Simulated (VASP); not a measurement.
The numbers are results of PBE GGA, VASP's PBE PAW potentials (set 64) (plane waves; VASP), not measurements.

VASP input:

INCAR:
```
ALGO = Normal
EDIFF = 1E-6
ENCUT = 400
GGA = PE
ISIF = 2
ISMEAR = 0
LASPH = .TRUE.
LCHARG = .FALSE.
LMAXMIX = 4
LREAL = .FALSE.
LWAVE = .FALSE.
NELECT = 11.02
NELM = 100
PREC = Accurate
SIGMA = 0.05
SYSTEM = Ag
```

KPOINTS:
```
Regular mesh
0
gamma
  14 14 14
```

File POSCAR:
```
Ag
4.1985540
  0.0000000000   0.5000000000   0.4784549633
  0.4973833849   0.0000000000   0.4784549633
  0.4973833849   0.5000000000   0.0000000000
Ag
1
Cart
  0.0000000000   0.0000000000   0.0000000000
```

POTCAR, in this order: Ag (PBE.64 set). Program: vasp_std.

Problem. What will the output report for the number of irreducible k-points (NKPTS), number of bands (NBANDS), largest plane-wave count, number of space-group operations, FFT grid (NGX, NGY, NGZ)?

Solution. 
The number of irreducible k-points (NKPTS) is 428 and the number of bands (NBANDS) is 9. The largest plane-wave count is 338, the number of space-group operations comes out as 8 and the FFT grid (NGX, NGY, NGZ) is 20 × 20 × 20.

The crystal is fcc Ag with its cell strained to face-centred orthorhombic (Fmmm), which leaves 8 symmetry operations. The cell was not relaxed at this level. The run is one of a series of settings (ISMEAR = 0, NELECT = 11.02, SIGMA = 0.05 against the base run), some of them coarse on purpose.
